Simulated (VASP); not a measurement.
These are HSE06 screened hybrid, VASP's PBE PAW potentials (set 64) (plane waves; VASP) values and carry that method's errors.

VASP input:

**KPOINTS**
```
Automatic
0
gamma
1 1 1
0 0 0
```

File POSCAR:
```
SnC62
1
    7.1465551589     0.0000000000     0.0000000000
    0.0000000000     7.1465551589     0.0000000000
    0.0000000000     0.0000000000     7.1465551589
C Sn
62 1
Direct
  0.4985124000   0.9996008173   0.0001571293
  0.6207309117   0.1274256510   0.1279915525
  0.7471275408   0.2526329658   0.0037889545
  0.8723432509   0.3790271596   0.1279886894
  0.7471198701   0.0032144995   0.2532115330
  0.8723501852   0.1274117861   0.3795820897
  0.9983436520   0.0014060501   0.0019837177
  0.1211526915   0.1265305445   0.1270715587
  0.2452428753   0.2496451036   0.9990482636
  0.3680268729   0.3739114477   0.1212578283
  0.4992234675   0.5005132937   0.0000317539
  0.6258473095   0.6317176396   0.1212608424
  0.7500926762   0.7544978388   0.9990423904
  0.8732269313   0.8785987790   0.1270853282
  0.2452401173   0.9984879851   0.2502397487
  0.3680409628   0.1207045917   0.3744819525
  0.4796668108   0.2380144993   0.2385911847
  0.7617342841   0.5200903582   0.2385884869
  0.8790556164   0.6317216943   0.3744861432
  0.4992313544   0.9994604955   0.5011031722
  0.6258465748   0.1206755325   0.6322975138
  0.7617435223   0.2379844957   0.5206380926
  0.8790569940   0.3739081497   0.6322803956
  0.7501005458   0.9984825150   0.7550820501
  0.8732415196   0.1265107338   0.8791708219
  0.0001552186   0.5012455455   0.0001599635
  0.1217608476   0.6268583256   0.1225603512
  0.2497934562   0.7499546750   0.9984246264
  0.3729002248   0.8779921775   0.1225563040
  0.9965468162   0.2526421478   0.2531976390
  0.1226162858   0.3760152488   0.3765527056
  0.2438711447   0.5025973834   0.2453405688
  0.3612513843   0.6384963170   0.3568887007
  0.4971551292   0.7558933958   0.2453491765
  0.6237544054   0.8771561245   0.3765618896
  0.0001427263   0.9996090035   0.5018009185
  0.1217553980   0.1220091752   0.6274090087
  0.2438679666   0.2447936615   0.5031635457
  0.3612525548   0.3563181759   0.6390712910
  0.6434462012   0.6385178648   0.6390774521
  0.7549686861   0.7558982126   0.5031752464
  0.8777471479   0.8780061375   0.6274157736
  0.2498062658   0.9978698385   0.7505119817
  0.3729149324   0.1220081373   0.8785492117
  0.4971655679   0.2447802676   0.7564433661
  0.6237733441   0.3759971983   0.8777098511
  0.7549715385   0.5025881914   0.7564422079
  0.8777517524   0.6268472949   0.8785469237
  0.0012744997   0.7545115632   0.2502362592
  0.1228359952   0.8769203366   0.3759075591
  0.0002908089   0.5005251443   0.5010904854
  0.1264714935   0.6238081954   0.6243817814
  0.2506492222   0.7491016556   0.4979934974
  0.3759427032   0.8732871006   0.6243799606
  0.0012632246   0.2496493943   0.7550778740
  0.1228371116   0.3753182704   0.8774906203
  0.2506653105   0.4974124747   0.7496746287
  0.3759326890   0.6238115288   0.8738761020
  0.5023205096   0.7490962866   0.7496775890
  0.6244365065   0.8769056357   0.8774844092
  0.0019053264   0.7499609546   0.7505128890
  0.1247180740   0.8750519118   0.8756096920
  0.5614775933   0.4382534203   0.4388337555
```

INCAR:
```
AEXX=0.25
ALGO=Normal
EDIFF=1E-5
ENCUT=400
GGA=PE
HFSCREEN=0.2
ISIF=0
ISMEAR=0
ISPIN=2
ISYM=0
LASPH=.TRUE.
LCHARG=.FALSE.
LHFCALC=.TRUE.
LMAXMIX=4
LORBIT=10
LREAL=Auto
LWAVE=.FALSE.
MAGMOM=63*0.0317
NELM=50
NELMIN=4
NUPDOWN=2
PREC=Normal
PRECFOCK=Fast
SIGMA=0.05
SYSTEM=SnC62
```

POTCAR, in this order: C Sn (PBE.64 set). Program: vasp_gam. Read from the step before: WAVECAR.

The supercell is sampled at Γ alone, which is coarse: total energies, pressure and levels can be off, energies of defects by several tenths of an eV.

Question: Estimate the energy per atom (σ→0) and the largest force, with the cell moment held at 2 μB by NUPDOWN.

Answer: 
The energy per atom (σ→0) comes out as -10.240 eV/atom. The largest force is 0.184 eV/Å.

### OSZICAR
```
...
DAV:   4    -0.645140001802E+03    0.47872E-02   -0.45142E-03   712   0.173E-01    0.719E-01
DAV:   5    -0.645138652271E+03    0.13495E-02   -0.10911E-03   696   0.882E-02    0.386E-01
DAV:   6    -0.645138252747E+03    0.39952E-03   -0.25891E-04   712   0.441E-02    0.208E-01
DAV:   7    -0.645138132462E+03    0.12028E-03   -0.65035E-05   696   0.228E-02    0.113E-01
DAV:   8    -0.645138095760E+03    0.36702E-04   -0.15761E-05   440   0.120E-02    0.630E-02
DAV:   9    -0.645138084995E+03    0.10765E-04   -0.65908E-06   392   0.835E-03    0.335E-02
DAV:  10    -0.645138082173E+03    0.28211E-05   -0.16301E-06   384   0.406E-03
   1 F= -.64513808E+03 E0= -.64513808E+03  d E =-.873361E-12  mag=     2.0000
```

The cell is a supercell with a defect, built from C (diamond): Sn_C-vac_C. The cell's shape comes from a PBE relaxation.
